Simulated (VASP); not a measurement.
Calculation: PBEsol GGA, VASP's PBE PAW potentials (set 64) (plane waves; VASP).

The input files of a VASP run:

INCAR:
```
# general
SYSTEM =TiS2 monolayer
PREC   =Normal
ENCUT  =400
LREAL  =.FALSE.   # projection in real space or not
LASPH  =.TRUE.

# electronic loop
EDIFF  =1E-5   # SCF stop (eV)
NELM   =100   # most electronic steps
NELMIN =4
ALGO   =Normal   # blocked Davidson
LMAXMIX=4

# smearing
ISMEAR =1
SIGMA  =0.1

# functional
GGA    =PS

# ions
IBRION =2   # conjugate gradients
NSW    =50   # most ionic steps
ISIF   =4   # ions and shape, fixed volume
EDIFFG =-0.03

# output
LWAVE  =.TRUE.
LCHARG =.FALSE.
```

### POSCAR
```
TiS2 monolayer
1
    3.3420483306     0.0000000000     0.0000000000
   -1.6710241653     2.8942991059     0.0000000000
    0.0000000000     0.0000000000    18.8668672107
S Ti
2 1
Direct
  0.6666670000   0.3333330000   0.4244030000
  0.3333330000   0.6666670000   0.5755970000
  0.0000000000   0.0000000000   0.5000000000
```

### KPOINTS
```
Regular mesh
0
Gamma
18 18 1
```

POTCAR, in this order: S Ti_sv (PBE.64 set). Program: vasp_std.

What VASP printed:

File OUTCAR:
```
 ion  position               nearest neighbor table
   1  0.667  0.333  0.424-   3 2.40   3 2.40   3 2.40
   2  0.333  0.667  0.576-   3 2.40   3 2.40   3 2.40
   3  0.000  0.000  0.500-   1 2.40   2 2.40   1 2.40   2 2.40   1 2.40   2 2.40
  LATTYP: Found a hexagonal cell.
 ALAT       =     3.3420483306
 C/A-ratio  =     5.6453005296
 Subroutine PRICEL returns:
 Original cell was already a primitive cell.
 Subroutine GETGRP returns: Found 12 space group operations
The static configuration has the point symmetry D_3d.
The dynamic configuration has the point symmetry D_3d.
 Subroutine INISYM returns: Found 12 space group operations
 Subroutine IBZKPT returns following result:
 Found     37 irreducible k-points:

 Following reciprocal coordinates:
            Coordinates               Weight
  0.000000  0.000000  0.000000      1.000000
  0.055556 -0.000000  0.000000      6.000000
  0.111111 -0.000000  0.000000      6.000000
  0.166667 -0.000000  0.000000      6.000000
  0.222222 -0.000000  0.000000      6.000000
  0.277778 -0.000000  0.000000      6.000000
  0.333333 -0.000000  0.000000      6.000000
...
```

### OSZICAR
```
       N       E                     dE             d eps       ncg     rms          rms(c)
DAV:   1     0.161502544474E+03    0.16150E+03   -0.10551E+04  1464   0.102E+03
DAV:   2    -0.213807311917E+01   -0.16364E+03   -0.16118E+03  1568   0.277E+02
DAV:   3    -0.236533208151E+02   -0.21515E+02   -0.21300E+02  2104   0.921E+01
DAV:   4    -0.245969500400E+02   -0.94363E+00   -0.94325E+00  1624   0.183E+01
DAV:   5    -0.246636710358E+02   -0.66721E-01   -0.66720E-01  1912   0.371E+00    0.155E+01
DAV:   6    -0.219961575182E+02    0.26675E+01   -0.36279E+01  1584   0.521E+01    0.103E+01
DAV:   7    -0.214119606471E+02    0.58420E+00   -0.18476E+01  1664   0.326E+01    0.576E+00
DAV:   8    -0.211388435135E+02    0.27312E+00   -0.44802E+00  1464   0.174E+01    0.270E+00
DAV:   9    -0.210731571531E+02    0.65686E-01   -0.36917E-01  1448   0.526E+00    0.884E-01
DAV:  10    -0.210673062647E+02    0.58509E-02   -0.43140E-02  1592   0.161E+00    0.391E-01
DAV:  11    -0.210694493665E+02   -0.21431E-02   -0.19489E-02  1576   0.997E-01    0.433E-01
DAV:  12    -0.210660461161E+02    0.34033E-02   -0.22544E-02  1680   0.109E+00    0.649E-02
DAV:  13    -0.210661854233E+02   -0.13931E-03   -0.72936E-04  1360   0.217E-01    0.718E-02
DAV:  14    -0.210661952545E+02   -0.98312E-05   -0.87684E-04  1672   0.180E-01    0.191E-02
DAV:  15    -0.210665073793E+02   -0.31212E-03   -0.10468E-04  1504   0.666E-02    0.427E-02
DAV:  16    -0.210665544195E+02   -0.47040E-04   -0.51785E-05  1200   0.516E-02    0.137E-02
DAV:  17    -0.210666137582E+02   -0.59339E-04   -0.30710E-05  1208   0.231E-02    0.119E-02
DAV:  18    -0.210666394331E+02   -0.25675E-04   -0.29283E-06   824   0.118E-02    0.700E-03
DAV:  19    -0.210666821261E+02   -0.42693E-04   -0.33192E-06   896   0.901E-03    0.571E-03
DAV:  20    -0.210666955458E+02   -0.13420E-04   -0.65250E-07   664   0.596E-03    0.169E-03
DAV:  21    -0.210667074155E+02   -0.11870E-04   -0.64116E-07   792   0.383E-03    0.835E-04
DAV:  22    -0.210667143407E+02   -0.69252E-05   -0.64502E-07   736   0.502E-03
   1 F= -.21066714E+02 E0= -.21066695E+02  d E =-.210667E+02
       N       E                     dE             d eps       ncg     rms          rms(c)
DAV:   1    -0.210691790452E+02   -0.24716E-02   -0.81518E-02  1184   0.326E+00    0.286E-01
DAV:   2    -0.210682482469E+02    0.93080E-03   -0.16859E-02  1240   0.101E+00    0.237E-01
DAV:   3    -0.210675557009E+02    0.69255E-03   -0.60779E-03  1456   0.634E-01    0.939E-02
DAV:   4    -0.210672455479E+02    0.31015E-03   -0.93965E-04  1552   0.212E-01    0.400E-02
DAV:   5    -0.210672561875E+02   -0.10640E-04   -0.47635E-05  1312   0.582E-02    0.153E-02
DAV:   6    -0.210672609296E+02   -0.47421E-05   -0.24132E-05   760   0.410E-02
   2 F= -.21067261E+02 E0= -.21067299E+02  d E =-.546589E-03
       N       E                     dE             d eps       ncg     rms          rms(c)
DAV:   1    -0.210839604062E+02   -0.16704E-01   -0.73473E-01  1184   0.982E+00    0.847E-01
DAV:   2    -0.210751050856E+02    0.88553E-02   -0.14066E-01  1248   0.292E+00    0.685E-01
DAV:   3    -0.210695554214E+02    0.55497E-02   -0.51404E-02  1488   0.185E+00    0.283E-01
DAV:   4    -0.210670434709E+02    0.25120E-02   -0.86216E-03  1520   0.638E-01    0.120E-01
DAV:   5    -0.210671049599E+02   -0.61489E-04   -0.43856E-04  1304   0.175E-01    0.456E-02
DAV:   6    -0.210671294095E+02   -0.24450E-04   -0.21333E-04  1448   0.116E-01    0.250E-02
DAV:   7    -0.210672583647E+02   -0.12896E-03   -0.58171E-05  1184   0.526E-02    0.988E-03
DAV:   8    -0.210674002638E+02   -0.14190E-03   -0.44285E-05  1312   0.346E-02    0.722E-03
DAV:   9    -0.210674945959E+02   -0.94332E-04   -0.17866E-05  1192   0.181E-02    0.397E-03
DAV:  10    -0.210675717390E+02   -0.77143E-04   -0.27928E-05  1184   0.182E-02    0.178E-03
DAV:  11    -0.210675814208E+02   -0.96818E-05   -0.23495E-06   920   0.679E-03
   3 F= -.21067581E+02 E0= -.21067702E+02  d E =-.867080E-03
       N       E                     dE             d eps       ncg     rms          rms(c)
DAV:   1    -0.210701932074E+02   -0.26215E-02   -0.10633E-01  1184   0.372E+00    0.328E-01
DAV:   2    -0.210689898690E+02    0.12033E-02   -0.21489E-02  1240   0.115E+00    0.261E-01
DAV:   3    -0.210681301970E+02    0.85967E-03   -0.73622E-03  1416   0.707E-01    0.105E-01
DAV:   4    -0.210677866003E+02    0.34360E-03   -0.11313E-03  1504   0.233E-01    0.448E-02
DAV:   5    -0.210677677574E+02    0.18843E-04   -0.63503E-05  1344   0.671E-02    0.176E-02
DAV:   6    -0.210677591156E+02    0.86417E-05   -0.34996E-05   936   0.486E-02
   4 F= -.21067759E+02 E0= -.21067869E+02  d E =-.104477E-02
       N       E                     dE             d eps       ncg     rms          rms(c)
DAV:   1    -0.210687897626E+02   -0.10220E-02   -0.45595E-02  1184   0.244E+00    0.215E-01
DAV:   2    -0.210682405488E+02    0.54921E-03   -0.93322E-03  1248   0.752E-01    0.173E-01
DAV:   3    -0.210678600076E+02    0.38054E-03   -0.32508E-03  1432   0.467E-01    0.693E-02
DAV:   4    -0.210676994972E+02    0.16051E-03   -0.51818E-04  1496   0.155E-01    0.306E-02
DAV:   5    -0.210676927651E+02    0.67322E-05   -0.28303E-05  1248   0.446E-02
   5 F= -.21067693E+02 E0= -.21067784E+02  d E =-.978424E-03
       N       E                     dE             d eps       ncg     rms          rms(c)
DAV:   1    -0.210679713022E+02   -0.27180E-03   -0.33244E-02  1184   0.128E+00    0.138E-01
DAV:   2    -0.210680281039E+02   -0.56802E-04   -0.29511E-03  1184   0.425E-01    0.100E-01
DAV:   3    -0.210679640556E+02    0.64048E-04   -0.70671E-04  1480   0.230E-01    0.360E-02
DAV:   4    -0.210679652729E+02   -0.12173E-05   -0.15803E-04  1408   0.916E-02    0.349E-02
DAV:   5    -0.210679710802E+02   -0.58073E-05   -0.62665E-05  1016   0.652E-02
   6 F= -.21067971E+02 E0= -.21068055E+02  d E =-.278315E-03
```

### OUTCAR
```
------------------------ aborting loop because EDIFF is reached ----------------------------------------
  FORCE on cell =-STRESS in cart. coord.  units (eV):
  Direction    XX          YY          ZZ          XY          YZ          ZX
  --------------------------------------------------------------------------------------
  Total        0.0117618      0.0117618     -0.0552339      0.0000000      0.0000000      0.0000000
  in kB        0.1032595      0.1032595     -0.4849095      0.0000000      0.0000000      0.0000000
  external PRESSURE =      -0.0927968 kB  Pullay stress =       0.0000000 kB
  volume of cell :      182.50
      direct lattice vectors                 reciprocal lattice vectors
     3.353413474  0.000000000  0.000000000     0.298203609  0.172167913  0.000000000
    -1.676706737  2.904141617  0.000000000    -0.000000000  0.344335825  0.000000000
    -0.000000000 -0.000000000 18.739199465     0.000000000 -0.000000000  0.053364073
  FREE ENERGIE OF THE ION-ELECTRON SYSTEM (eV)
  ---------------------------------------------------
  free  energy   TOTEN  =       -21.0679710802 eV

  energy  without entropy=      -21.0682229435  energy(sigma->0) =      -21.06805503

 reached required accuracy - stopping structural energy minimisation
```
(Selected blocks of OUTCAR.)

CONTCAR:
```
TiS2 monolayer
   1.00000000000000
     3.3534134740000265    0.0000000000000000    0.0000000000000000
    -1.6767067370000133    2.9041416168618515    0.0000000000000000
    -0.0000000000000000   -0.0000000000000000   18.7391994648983662
  S               Ti
     2     1
Direct
     0.6666669999999968    0.3333330000000032    0.4241473610706666
     0.3333330000000032    0.6666669999999968    0.5758526389293332
     0.0000000000000000    0.0000000000000000    0.5000000000000000
```

The cell is a sheet with vacuum, built from TiS2 (1T layered).
